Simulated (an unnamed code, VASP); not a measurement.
# Cross-check of Os (free-standing square Os monolayer, spacing 2.74 A) between VASP and the unnamed code

One calculation is typed for both programs; each brings its own data sets. How far apart do they land? The cell is taken from a series of runs on this material, whose earlier steps may have relaxed, scaled, displaced or heated it; both programs get it as it stands.

Main program and level: unnamed code; plane waves, with VASP 6.6.1 beside it; PBE, DFT+U.

## (1) The starting structure

The cell holds 1 atom: 1 Os. Its edges and angles: a = 2.740 Å, b = 2.740 Å, c = 14.000 Å, α = 90.0°, β = 90.0°, γ = 90.0°. As first built, before any earlier steps moved the atoms or strained the cell (in the runner's words): model lattice. Vacuum lies along c.

## (2) VASP: single point, PBE, DFT+U

A single point takes one fixed geometry, so differences don't come from the geometry; what else differs is listed under the comparison.

Lines of VASP's logs that name or quote its potential files are left out.

File INCAR:

```
SYSTEM = Os
PREC = Accurate
ENCUT = 520
EDIFF = 1E-6
ISMEAR = -1
SIGMA = 0.05
LREAL = .FALSE.
LASPH = .TRUE.
NELM = 150
ALGO = Normal
ISIF = 2
LWAVE = .FALSE.
LCHARG = .TRUE.
ISPIN = 2
MAGMOM = 1
LORBIT = 11
LMAXMIX = 4
LDAU = .TRUE.
LDAUTYPE = 2
LDAUL = 2
LDAUU = 1
LDAUJ = 0
LDAUPRINT = 1
GGA = PE
LELF = .TRUE.
LVHAR = .TRUE.
NBANDS = 14
```

File POSCAR:

```
Os
1.0
    2.7400000000      0.0000000000      0.0000000000
    0.0000000000      2.7400000000      0.0000000000
    0.0000000000      0.0000000000     14.0000000000
Os
1
Direct
    0.0000000000      0.0000000000      0.5000000000
```

File KPOINTS:

```
regular mesh
0
G
  5 5 1
  0 0 0
```

PAW data sets: Os (PBE family, release 64).

Launch:

```console
$ mpirun -np 1 vasp_std > vasp.out
```

Numbers of over 12 decimals in the logs are rounded to 6 here.

The program printed:

```text
[banner, memory and clock lines left out]
POSCAR found type information on POSCAR Os
 POSCAR found :  1 types and       1 ions
 LDA part: xc-table for (Slater+PW92), standard interpolation
 POSCAR, INCAR and KPOINTS ok, starting setup
 FFT: planning ... GRIDC
 FFT: planning ... GRID_SOFT
 FFT: planning ... GRID
 WAVECAR not read
 entering main loop
N       E                     dE             d eps       ncg     rms          rms(c)
DAV:   1     0.374614014792E+02    0.37461E+02   -0.24428E+03   344   0.378E+02
DAV:   2    -0.363579547586E+01   -0.41097E+02   -0.36545E+02   422   0.113E+02
DAV:   3    -0.677184798220E+01   -0.31361E+01   -0.30195E+01   408   0.265E+01
DAV:   4    -0.679494668162E+01   -0.23099E-01   -0.23093E-01   414   0.282E+00
DAV:   5    -0.679505933463E+01   -0.11265E-03   -0.11265E-03   444   0.175E-01    0.614E+00
DAV:   6    -0.643904260228E+01    0.35602E+00   -0.15684E+00   394   0.577E+00    0.217E+00
DAV:   7    -0.634666249124E+01    0.92380E-01   -0.23163E-01   372   0.198E+00    0.103E+00
DAV:   8    -0.637222397175E+01   -0.25561E-01   -0.86809E-03   390   0.612E-01    0.581E-01
DAV:   9    -0.641656908192E+01   -0.44345E-01   -0.64160E-03   378   0.439E-01    0.330E-01
DAV:  10    -0.643223369878E+01   -0.15665E-01   -0.13249E-03   376   0.148E-01    0.238E-01
[... 45 further cycles ...]
DAV:  56    -0.648130018426E+01   -0.21804E-03   -0.20063E-04   360   0.707E-02    0.560E-02
DAV:  57    -0.648134355838E+01   -0.43374E-04   -0.19601E-05   360   0.234E-02    0.474E-02
DAV:  58    -0.648141381508E+01   -0.70257E-04   -0.74504E-05   366   0.435E-02    0.256E-02
DAV:  59    -0.648139153436E+01    0.22281E-04   -0.40756E-04   342   0.102E-01    0.417E-02
DAV:  60    -0.648117459708E+01    0.21694E-03   -0.23536E-04   378   0.774E-02    0.980E-02
DAV:  61    -0.648136162524E+01   -0.18703E-03   -0.14470E-04   336   0.626E-02    0.528E-02
DAV:  62    -0.648143875407E+01   -0.77129E-04   -0.18690E-04   366   0.702E-02    0.109E-02
DAV:  63    -0.648135986120E+01    0.78893E-04   -0.28940E-04   384   0.858E-02    0.450E-02
DAV:  64    -0.648142161629E+01   -0.61755E-04   -0.72552E-05   336   0.441E-02    0.227E-02
DAV:  65    -0.648142105136E+01    0.56492E-06   -0.99631E-07   366   0.583E-03
   1 F= -.64814211E+01 E0= -.64730076E+01  d E =-.168270E-01  mag=     1.9757
```

From OUTCAR (step 2):

```text
 ion  position               nearest neighbor table
   1  0.000  0.000  0.500-

The overall configuration has the point symmetry D_4h.

----------------------------------------------------------------------------------------

  volume of cell :     105.1064

  direct lattice vectors                    reciprocal lattice vectors
     2.740000000  0.000000000  0.000000000     0.364963504  0.000000000  0.000000000
     0.000000000  2.740000000  0.000000000     0.000000000  0.364963504  0.000000000
     0.000000000  0.000000000 14.000000000     0.000000000  0.000000000  0.071428571

 Following reciprocal coordinates:
            Coordinates               Weight
  0.000000  0.000000  0.000000      1.000000
  0.200000  0.000000  0.000000      4.000000
  0.400000  0.000000  0.000000      4.000000
  0.200000  0.200000  0.000000      4.000000
  0.400000  0.200000  0.000000      8.000000
  0.400000  0.400000  0.000000      4.000000
   k-points           NKPTS =      6   k-points in BZ     NKDIM =      6   number of bands    NBANDS=     14
   number of dos      NEDOS =    301   number of ions     NIONS =      1
   total plane-waves  NPLWV =  43200
   dimension x,y,z NGX =    20 NGY =   20 NGZ =  108
   dimension x,y,z NGXF=    40 NGYF=   40 NGZF=  216
   ions per type =               1
   NGX,Y,Z   is equivalent  to a cutoff of  12.13, 12.13, 12.82 a.u.
   NGXF,Y,Z  is equivalent  to a cutoff of  24.27, 24.27, 25.65 a.u.
 SYSTEM =  Os
   PREC   = accura    normal or accurate (medium, high low for compatibility)
   ISTART =      0    job   : 0-new  1-cont  2-samecut
[...]
number of electron       8.0000001 magnetization       1.9649591

 Free energy of the ion-electron system (eV)
  ---------------------------------------------------
  PAW double counting   =       489.78817939     -437.77177190
  entropy T*S    EENTRO =        -0.01682695
  ext. energy  EPLUGINS =         0.00000000
  ---------------------------------------------------
  free energy    TOTEN  =        -6.48142105 eV

  energy without entropy =       -6.46459410  energy(sigma->0) =       -6.47300758

 E-fermi :  -3.1737

 val. band max:       -3.1913035294   @ k =   0.4000   0.0000   0.0000
 cond. band min:      -3.1405991692   @ k =   0.4000   0.0000   0.0000
 fundamental gap:      0.0507043602
 Fermi energy:        -3.1737296596

 spin component 1

 k-point     1 :       0.0000    0.0000    0.0000
  band No.  band energies     occupation
      1      -9.5970      1.00000
      2      -7.6524      1.00000
      3      -5.9365      1.00000
      4      -3.4303      0.99413
      5      -3.4303      0.99413
      6      -2.2741      0.00000
      7      -2.1753      0.00000
      8       1.5485      0.00000
      9       2.5723      0.00000
     10       3.1689      0.00000
     11       6.0057      0.00000
     12       7.0397      0.00000
     13      11.0730      0.00000
     14      12.5011      0.00000

 k-point     2 :       0.2000    0.0000    0.0000
  band No.  band energies     occupation
      1      -8.6371      1.00000
      2      -6.6737      1.00000
      3      -5.6089      1.00000
      4      -5.0881      1.00000
      5      -3.3219      0.95085
      6      -3.0062      0.03386
      7      -0.6365      0.00000
      8       2.3109      0.00000
      9       3.4751      0.00000
     10       3.9062      0.00000
     11       6.9199      0.00000
     12       7.6642      0.00000
     13       8.3133      0.00000
     14      11.9144      0.00000

 k-point     3 :       0.4000    0.0000    0.0000
  band No.  band energies     occupation
      1      -7.6565      1.00000
      2      -6.5045      1.00000
      3      -4.9844      1.00000
      4      -4.1199      1.00000
      5      -3.1913      0.58698
      6      -3.1406      0.34015
      7       1.6823      0.00000
      8       3.2165      0.00000
      9       4.5948      0.00000
     10       5.6536      0.00000
     11       6.1202      0.00000
     12       7.3779      0.00000
     13       8.5042      0.00000
     14       9.4339      0.00000

 k-point     4 :       0.2000    0.2000    0.0000
  band No.  band energies     occupation
      1      -7.3562      1.00000
      2      -6.0804      1.00000
      3      -5.3277      1.00000
      4      -5.1749      1.00000
      5      -4.3926      1.00000
      6      -3.8405      1.00000
      7       0.6611      0.00000
      8       3.0766      0.00000
      9       4.3917      0.00000
     10       4.6519      0.00000
     11       7.8733      0.00000
     12       8.3310      0.00000
     13       9.6367      0.00000
     14       9.8179      0.00000

 k-point     5 :       0.4000    0.2000    0.0000
  band No.  band energies     occupation
      1      -6.3338      1.00000
      2      -6.2575      1.00000
      3      -5.5979      1.00000
      4      -4.6890      1.00000
      5      -4.3739      1.00000
      6      -1.7759      0.00000
      7       2.9895      0.00000
      8       4.0778      0.00000
      9       5.3858      0.00000
     10       6.6036      0.00000
     11       6.9136      0.00000
     12       7.9265      0.00000
     13       9.3798      0.00000
     14      10.3594      0.00000

 k-point     6 :       0.4000    0.4000    0.0000
  band No.  band energies     occupation
      1      -7.5892      1.00000
      2      -5.8743      1.00000
      3      -5.7039      1.00000
      4      -4.3677      1.00000
      5      -1.9112      0.00000
      6       0.0670      0.00000
      7       4.7084      0.00000
      8       5.4419      0.00000
      9       7.5739      0.00000
     10       8.1130      0.00000
     11       8.1904      0.00000
     12       9.2616      0.00000
     13       9.2702      0.00000
     14      10.8103      0.00000
 Fermi energy:        -3.1737296596

 spin component 2

------------------------ aborting loop because EDIFF is reached ----------------------------------------

  FORCE on cell =-STRESS in cart. coord.  units (eV):
  Direction    XX          YY          ZZ          XY          YZ          ZX
  --------------------------------------------------------------------------------------
  augment    16.33861    16.33861    17.55512     0.00000     0.00000     0.00000
  -------------------------------------------------------------------------------------
  Total       -5.7937027     -5.7937027      0.0175128      0.0000000      0.0000000      0.0000000
  in kB      -88.3156412    -88.3156412      0.2669539      0.0000000      0.0000000      0.0000000
  external PRESSURE =     -58.7881095 kB  Pullay stress =       0.0000000 kB

 VOLUME and BASIS-vectors are now :
 -----------------------------------------------------------------------------
  energy-cutoff  :      520.00
  volume of cell :      105.11
      direct lattice vectors                 reciprocal lattice vectors
     2.740000000  0.000000000  0.000000000     0.364963504  0.000000000  0.000000000
     0.000000000  2.740000000  0.000000000     0.000000000  0.364963504  0.000000000
     0.000000000  0.000000000 14.000000000     0.000000000  0.000000000  0.071428571

 POSITION                                       TOTAL-FORCE (eV/Angst)
 -----------------------------------------------------------------------------------
      0.00000      0.00000      7.00000         0.000000      0.000000      0.000000
 -----------------------------------------------------------------------------------
    total drift:                               -0.000000      0.000000      0.000000

  FREE ENERGIE OF THE ION-ELECTRON SYSTEM (eV)
  ---------------------------------------------------
  free  energy   TOTEN  =        -6.4814210514 eV

  energy  without entropy=       -6.4645940994  energy(sigma->0) =       -6.47300758

 total charge
# of ion       s       p       d       tot
------------------------------------------
    1        0.608   0.241   5.838   6.687

 magnetization (x)
# of ion       s       p       d       tot
------------------------------------------
    1        0.080   0.017   1.792   1.890

[... 6 further parts left out ...]
```

(Part 1 of 2 ends here.)

[Lines on the potential files, build, host, timing and source positions are cut from VASP's logs without a mark.]

[Logs are printed without paths, hosts, clocks, repeated set-up lines and the standing remarks that a program may print on its own settings, such as how far it seeks lower states.]

[Hosts, paths, dates, database ids (printed as entryN), source tags and the programs' standing remarks are cut or masked in the printed files.]

[VASP runs that did not converge can be left out without a line of their own.]
